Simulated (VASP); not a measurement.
# VP2 (P-3m1) in VASP: a series of runs, part 2 of 2

VASP 6.6.1.

### 4 Single point, PBEsol, collinear spin, ferromagnetic start

This run uses another cell than the first one, of 13.05 Å³/atom, 1.042 times its volume.

INCAR

```
SYSTEM = VP2
PREC = Accurate ; ENCUT = 520
EDIFF = 1E-6 ; ISMEAR = 0
SIGMA = 0.05 ; LREAL = .FALSE.
LASPH = .TRUE. ; NELM = 150
ALGO = Normal ; ISIF = 2
LWAVE = .FALSE. ; LCHARG = .FALSE.
ISPIN = 2 ; MAGMOM = 1 0 0
LORBIT = 11 ; LMAXMIX = 4
GGA = PS ; NBANDS = 22
```

KPOINTS

```
regular mesh
0
G
  12 12 6
  0 0 0
```

POSCAR

```
VP2
1.0
    2.9574759017      0.0000000000      0.0000000000
   -1.4787379509      2.5612492619      0.0000000000
    0.0000000000      0.0000000000      5.1694660210
V P
1 2
Direct
    0.0000000000      0.0000000000      0.0000000000
    0.3333333333      0.6666666667      0.3187655515
    0.6666666667      0.3333333333      0.6812344485
```

Potentials or basis: VASP PAW PBE potentials, release 64 (V_sv, P).

Command:

```sh
> cat potpaw_PBE.64/V_sv/POTCAR potpaw_PBE.64/P/POTCAR > POTCAR
> mpirun -np 1 vasp_std > vasp.out
```

OUTCAR:

```text
SYSTEM = VP2
   PREC = Accurate
   ENCUT = 520
   EDIFF = 1E-6
   ISMEAR = 0
   LREAL = .FALSE.
   LASPH = .TRUE.
   NELM = 150
   ISIF = 2
   ISPIN = 2
   LORBIT = 11
   GGA = PS

 ion  position               nearest neighbor table
   1  0.000  0.000  0.000-   2 2.37   3 2.37   2 2.37   3 2.37   3 2.37   2 2.37
   2  0.333  0.667  0.319-   1 2.37   1 2.37   1 2.37   3 2.54   3 2.54   3 2.54
   3  0.667  0.333  0.681-   1 2.37   1 2.37   1 2.37   2 2.54   2 2.54   2 2.54

  LATTYP: Found a hexagonal cell.
 ALAT       =     2.9574759017
 C/A-ratio  =     1.7479317475

  Lattice vectors:

 A1 = (   2.9574759017,   0.0000000000,   0.0000000000)
 A2 = (  -1.4787379509,   2.5612492619,   0.0000000000)
 A3 = (   0.0000000000,   0.0000000000,   5.1694660210)

Analysis of symmetry for initial positions (statically):
=====================================================================
 Subroutine PRICEL returns:
 Original cell was already a primitive cell.

 Routine SETGRP: Setting up the symmetry group for a
 hexagonal supercell.

 Subroutine GETGRP returns: Found 12 space group operations
 (whereof 12 operations were pure point group operations)
 out of a pool of 24 trial point group operations.

The static configuration has the point symmetry D_3d.

Analysis of symmetry for dynamics (positions and initial velocities):
=====================================================================
 Subroutine PRICEL returns:
 Original cell was already a primitive cell.

 Routine SETGRP: Setting up the symmetry group for a
 hexagonal supercell.

 Subroutine GETGRP returns: Found 12 space group operations
 (whereof 12 operations were pure point group operations)
 out of a pool of 24 trial point group operations.

The dynamic configuration has the point symmetry D_3d.

Analysis of structural, dynamic, and magnetic symmetry:
=====================================================================
 Subroutine PRICEL returns:
[... 153 lines left out ...]

 Free energy of the ion-electron system (eV)
  ---------------------------------------------------
  ext. energy  EPLUGINS =         0.00000000
  ---------------------------------------------------
  free energy    TOTEN  =       -22.45048289 eV

  energy without entropy =      -22.44861194  energy(sigma->0) =      -22.44954741

 E-fermi :  10.4159     XC(G=0): -12.3498

 val. band max:       10.3907886753   @ k =   0.1667  -0.0000   0.0000
 cond. band min:      10.4197532937   @ k =   0.4167   0.0833   0.3333
 fundamental gap:      0.0289646184
 Fermi energy:        10.4158716939

 spin component 1

 k-point     1 :       0.0000    0.0000    0.0000
  band No.  band energies     occupation
      1     -53.1534      1.00000
      2     -27.1288      1.00000
      3     -27.0385      1.00000
      4     -27.0385      1.00000
      5      -4.7533      1.00000
      6       0.2151      1.00000
[... 589 lines left out ...]
     21      22.1614      0.00000
     22      22.6648      0.00000

 [... further k-points ...]

 spin component 2

 k-point     1 :       0.0000    0.0000    0.0000
  band No.  band energies     occupation
      1     -53.1536      1.00000
      2     -27.1290      1.00000
      3     -27.0386      1.00000
      4     -27.0386      1.00000
      5      -4.7533      1.00000
      6       0.2152      1.00000
[... 589 lines left out ...]
     21      22.1614      0.00000
     22      22.6647      0.00000

 [... further k-points ...]
[... 5 lines left out ...]
  --------------------------------------------------------------------------------------
  -------------------------------------------------------------------------------------
  Total        0.0439414      0.0439414      0.0618379     -0.0000000     -0.0000000      0.0000000
  in kB        1.7979010      1.7979010      2.5301527     -0.0000000     -0.0000000      0.0000000
  external PRESSURE =       2.0419849 kB  Pullay stress =       0.0000000 kB

 VOLUME and BASIS-vectors are now :
 -----------------------------------------------------------------------------
  energy-cutoff  :      520.00
  volume of cell :       39.16
      direct lattice vectors                 reciprocal lattice vectors
     2.957475902  0.000000000  0.000000000     0.338126170  0.195217235  0.000000000
    -1.478737951  2.561249262  0.000000000     0.000000000  0.390434471  0.000000000
     0.000000000  0.000000000  5.169466021     0.000000000  0.000000000  0.193443577

 POSITION                                       TOTAL-FORCE (eV/Angst)
 -----------------------------------------------------------------------------------
      0.00000      0.00000      0.00000         0.000000      0.000000      0.000000
     -0.00000      1.70750      1.64785        -0.000000      0.000000      0.014105
      1.47874      0.85375      3.52162         0.000000     -0.000000     -0.014105
 -----------------------------------------------------------------------------------
    total drift:                               -0.000000      0.000000     -0.000000

  FREE ENERGIE OF THE ION-ELECTRON SYSTEM (eV)
  ---------------------------------------------------
  free  energy   TOTEN  =       -22.4504828900 eV

  energy  without entropy=      -22.4486119363  energy(sigma->0) =      -22.44954741

 total charge

# of ion       s       p       d       tot
------------------------------------------
    1        2.261   6.263   3.276  11.800
    2        1.066   1.364   0.000   2.430
    3        1.066   1.364   0.000   2.430
--------------------------------------------------
tot          4.394   8.991   3.276  16.661

 magnetization (x)

# of ion       s       p       d       tot
------------------------------------------
    1        0.000   0.000  -0.000  -0.000
    2       -0.000  -0.000   0.000  -0.000
    3       -0.000  -0.000   0.000  -0.000
--------------------------------------------------
tot          0.000   0.000  -0.000  -0.000
```

OSZICAR:

```text
N       E                     dE             d eps       ncg     rms          rms(c)
DAV:   1     0.168949558543E+03    0.16895E+03   -0.11277E+04  8800   0.105E+03
DAV:   2    -0.177350423100E+02   -0.18668E+03   -0.18009E+03  9634   0.306E+02
DAV:   3    -0.243479374344E+02   -0.66129E+01   -0.65361E+01 10710   0.572E+01
DAV:   4    -0.244083574584E+02   -0.60420E-01   -0.60375E-01 10104   0.580E+00
DAV:   5    -0.244090479566E+02   -0.69050E-03   -0.69046E-03 10772   0.652E-01    0.267E+01
DAV:   6    -0.247601609143E+02   -0.35111E+00   -0.28805E+01  9272   0.378E+01    0.127E+01
DAV:   7    -0.230245477563E+02    0.17356E+01   -0.29825E+01 10314   0.332E+01    0.106E+01
DAV:   8    -0.224542171565E+02    0.57033E+00   -0.20650E+00 10110   0.960E+00    0.256E+00
DAV:   9    -0.224519564880E+02    0.22607E-02   -0.69303E-02 10636   0.163E+00    0.108E+00
DAV:  10    -0.224509397450E+02    0.10167E-02   -0.50819E-03 10366   0.434E-01    0.283E-01
DAV:  11    -0.224504629447E+02    0.47680E-03   -0.22706E-03 10164   0.356E-01    0.844E-02
DAV:  12    -0.224504805266E+02   -0.17582E-04   -0.16763E-04 10596   0.788E-02    0.492E-02
DAV:  13    -0.224504813702E+02   -0.84362E-06   -0.11816E-05 10326   0.238E-02    0.233E-02
DAV:  14    -0.224504825064E+02   -0.11362E-05   -0.24759E-06  8998   0.975E-03    0.844E-03
DAV:  15    -0.224504828900E+02   -0.38359E-06   -0.48581E-07  5450   0.529E-03
   1 F= -.22450483E+02 E0= -.22449547E+02  d E =-.187095E-02  mag=    -0.0001
```

stdout:

```text
POSCAR found type information on POSCAR V P
 POSCAR found :  2 types and       3 ions
 scaLAPACK will be used
 -----------------------------------------------------------------------------
|                                                                             |
|                                                                             |
|     You enforced a specific xc type in the INCAR file but a different       |
|     I HOPE YOU KNOW WHAT YOU ARE DOING!                                     |
|                                                                             |
 -----------------------------------------------------------------------------

 LDA part: xc-table for (Slater+PW92), standard interpolation
 POSCAR, INCAR and KPOINTS ok, starting setup
 FFT: planning ... GRIDC
 FFT: planning ... GRID_SOFT
 FFT: planning ... GRID
 WAVECAR not read
 entering main loop
```

It took 72 s on 1 thread of Intel Xeon Platinum 8488C (Sapphire Rapids), shared host; peak memory 0.26 GiB.

Results:

```
Free energy                                           : -22.4505 eV
Pressure                                              : 0.2 GPa
Largest force                                         : 0.014 eV/Å
Net moment                                            : 0.00 μB per cell
Valence electrons inside the program's atomic spheres : V 11.80; P 2.43
```

Forces in eV/Å, atoms in the order of the input:
```
V    0.000  0.000  0.000
P    0.000  0.000  0.014
P    0.000  0.000 -0.014
```

Levels at points of the mesh, in eV from the Fermi level:
Spin up:
```csv
k point,band 7,band 8,band 9,band 10,band 11,band 12,band 13,band 14,band 15,band 16
"(0.00, 0.00, 0.00)",-7.11,-0.92,-0.92,-0.41,0.82,0.82,3.96,3.96,4.39,4.39
"(0.50, 0.00, 0.00)",-6.93,-4.27,-2.83,-2.26,-0.98,-0.46,0.11,2.28,2.81,4.08
"(0.00, 0.00, 0.50)",-3.44,-2.85,-0.80,-0.80,0.72,0.72,2.72,2.72,3.71,6.36
"(0.50, 0.00, 0.50)",-6.55,-6.29,-2.97,-1.92,-1.25,1.70,2.27,2.52,2.69,3.09
```
Spin down:
```
           k point  band 7  band 8  band 9  band 10  band 11  band 12  band 13  band 14  band 15  band 16
(0.00, 0.00, 0.00)   -7.11   -0.92   -0.92    -0.41     0.82     0.82     3.96     3.96     4.39     4.39
(0.50, 0.00, 0.00)   -6.93   -4.27   -2.83    -2.26    -0.98    -0.46     0.11     2.28     2.81     4.08
(0.00, 0.00, 0.50)   -3.44   -2.85   -0.80    -0.80     0.72     0.72     2.72     2.72     3.71     6.36
(0.50, 0.00, 0.50)   -6.55   -6.29   -2.97    -1.92    -1.25     1.70     2.27     2.52     2.69     3.09
```

Caveat: the PAW data sets were made with another functional, which shifts forces and pressure a little.

### 5 Overview

```csv
task,cell,cutoff (eV),gap on the mesh (eV),pressure (GPa),moment (μB),largest force (eV/Å)
relaxation of shape and atoms at fixed volume,"relaxed from a = 2.915, b = 2.915, c = 5.107 Å, angles 90.0, 90.0, 120.0°, 3 atoms",600,none,6.3,0.00,-
single point,"a = 2.935, b = 2.935, c = 5.142 Å, angles 90.0, 90.0, 120.0°, 3 atoms",520,none,3.1,0.00,0.02
single point,"a = 2.957, b = 2.957, c = 5.169 Å, angles 90.0, 90.0, 120.0°, 3 atoms",520,none,0.2,0.00,0.01
```

Alike in all rows: level PBEsol; potentials or basis VASP PAW PBE potentials, release 64 (V_sv, P); spin collinear, ferromagnetic start; k mesh 12 × 12 × 6; smearing gaussian 0.05 eV.

Caveats: the PAW data sets were made with another functional, which shifts forces and pressure a little.

Absolute energies hang on the potentials; compare differences alone.
